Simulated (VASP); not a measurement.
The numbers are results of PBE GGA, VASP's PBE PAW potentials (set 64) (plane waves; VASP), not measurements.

Input for VASP

**INCAR**
```
SYSTEM  =  Mg2Si
PREC  =  Accurate; ENCUT  =  300; LREAL  =  F
LASPH  =  T
EDIFF  =  1E-6; NELM  =  100; ALGO  =  Normal
ISMEAR  =  -1; SIGMA  =  0.01
GGA  =  PE
ISIF  =  2
LWAVE  =  F; LCHARG  =  F
```

**POSCAR**
```
Mg2Si
4.5863550
  0.0000000000   0.7071068419   0.7071068419
  0.7071068419   0.0000000000   0.7071068419
  0.7071068419   0.7071068419   0.0000000000
Mg Si
2 1
Cartesian
  0.3535534210   0.3535534210   0.3535534210
  1.0606602629   1.0606602629   1.0606602629
  0.0000000000   0.0000000000   0.0000000000
```

File KPOINTS:
```
Regular mesh
0
G
  2 2 2
0 0 0
```

POTCAR, in this order: Mg Si (PBE.64 set). Program: vasp_std.

The resulting files:

OUTCAR:
```
 ion  position               nearest neighbor table
   1  0.250  0.250  0.250-   3 2.81   3 2.81   3 2.81   3 2.81   2 3.24   2 3.24   2 3.24   2 3.24
                             2 3.24   2 3.24
   2  0.750  0.750  0.750-   3 2.81   3 2.81   3 2.81   3 2.81   1 3.24   1 3.24   1 3.24   1 3.24
                             1 3.24   1 3.24
   3  0.000  0.000  0.000-   2 2.81   2 2.81   2 2.81   1 2.81   2 2.81   1 2.81   1 2.81   1 2.81
  LATTYP: Found a face centered cubic cell.
 ALAT       =     6.4860860000
 Subroutine PRICEL returns:
 Original cell was already a primitive cell.
 Subroutine GETGRP returns: Found 48 space group operations
The static configuration has the point symmetry O_h .
The dynamic configuration has the point symmetry O_h .
 Subroutine INISYM returns: Found 48 space group operations
 Subroutine IBZKPT returns following result:
 Found      3 irreducible k-points:

 Following reciprocal coordinates:
            Coordinates               Weight
  0.000000  0.000000  0.000000      1.000000
  0.500000  0.000000  0.000000      4.000000
  0.500000  0.500000  0.000000      3.000000
   k-points           NKPTS =      3   k-points in BZ     NKDIM =      3   number of bands    NBANDS=      8
   number of dos      NEDOS =    301   number of ions     NIONS =      3
   total plane-waves  NPLWV =  21952
...
```

OSZICAR:
```
       N       E                     dE             d eps       ncg     rms          rms(c)
DAV:   1     0.380373690495E+01    0.38037E+01   -0.19106E+03    48   0.446E+02
DAV:   2    -0.754809746500E+01   -0.11352E+02   -0.10377E+02    72   0.470E+01
DAV:   3    -0.789598854180E+01   -0.34789E+00   -0.34789E+00    48   0.109E+01
DAV:   4    -0.789864753480E+01   -0.26590E-02   -0.26590E-02    72   0.111E+00
DAV:   5    -0.789865845293E+01   -0.10918E-04   -0.10918E-04    72   0.626E-02    0.428E+00
DAV:   6    -0.698036904708E+01    0.91829E+00   -0.22387E+00    56   0.621E+00    0.247E+00
DAV:   7    -0.687791436560E+01    0.10245E+00   -0.77652E-01    56   0.385E+00    0.140E+00
DAV:   8    -0.689553488243E+01   -0.17621E-01   -0.26935E-01    48   0.226E+00    0.134E+00
DAV:   9    -0.687011055514E+01    0.25424E-01   -0.39485E-02    64   0.114E+00    0.584E-01
DAV:  10    -0.686687632612E+01    0.32342E-02   -0.15688E-03    48   0.221E-01    0.525E-01
DAV:  11    -0.686533564677E+01    0.15407E-02   -0.33482E-04    64   0.854E-02    0.481E-01
DAV:  12    -0.685808273350E+01    0.72529E-02   -0.15956E-02    48   0.553E-01    0.219E-01
DAV:  13    -0.685784881347E+01    0.23392E-03   -0.91963E-04    48   0.173E-01    0.182E-01
DAV:  14    -0.685774699440E+01    0.10182E-03   -0.15834E-03    48   0.179E-01    0.109E-01
DAV:  15    -0.685775391527E+01   -0.69209E-05   -0.67497E-04    48   0.129E-01    0.558E-02
DAV:  16    -0.685777901931E+01   -0.25104E-04   -0.20793E-04    56   0.651E-02    0.545E-02
DAV:  17    -0.685795710421E+01   -0.17808E-03   -0.17583E-04    48   0.775E-02    0.468E-02
DAV:  18    -0.685797143912E+01   -0.14335E-04   -0.14618E-04    48   0.672E-02    0.924E-03
DAV:  19    -0.685797414366E+01   -0.27045E-05   -0.72800E-06    56   0.156E-02    0.300E-03
DAV:  20    -0.685797535697E+01   -0.12133E-05   -0.20981E-06    48   0.842E-03    0.216E-03
DAV:  21    -0.685797531351E+01    0.43459E-07   -0.30698E-07    48   0.300E-03
   1 F= -.68579753E+01 E0= -.68559840E+01  d E =-.398260E-02
```

OUTCAR:
```
------------------------ aborting loop because EDIFF is reached ----------------------------------------
  FORCE on cell =-STRESS in cart. coord.  units (eV):
  Direction    XX          YY          ZZ          XY          YZ          ZX
  --------------------------------------------------------------------------------------
  Total       -0.7162977     -0.7162977     -0.7162977      0.0000000      0.0000000     -0.0000000
  in kB      -16.8234883    -16.8234883    -16.8234883      0.0000000      0.0000000     -0.0000000
  external PRESSURE =     -16.8234883 kB  Pullay stress =       0.0000000 kB
  volume of cell :       68.22
      direct lattice vectors                 reciprocal lattice vectors
     0.000000000  3.243043000  3.243043000    -0.154176186  0.154176186  0.154176186
     3.243043000  0.000000000  3.243043000     0.154176186 -0.154176186  0.154176186
     3.243043000  3.243043000  0.000000000     0.154176186  0.154176186 -0.154176186
  FREE ENERGIE OF THE ION-ELECTRON SYSTEM (eV)
  ---------------------------------------------------
  free  energy   TOTEN  =        -6.8579753135 eV

  energy  without entropy=       -6.8539927117  energy(sigma->0) =       -6.85598401
```
(Selected blocks of OUTCAR.)

The structure comes from a computed database's Mg2Si entry; how it stands against other phases isn't given here. The cell was not relaxed at this level. The k-mesh is coarse (spacing up to 0.84 per Å, 2π included), so the numbers may not be converged in it. The run is one of a series of settings (KPOINTS 2×2×2 Γ-centred mesh against the base run), some of them coarse on purpose.
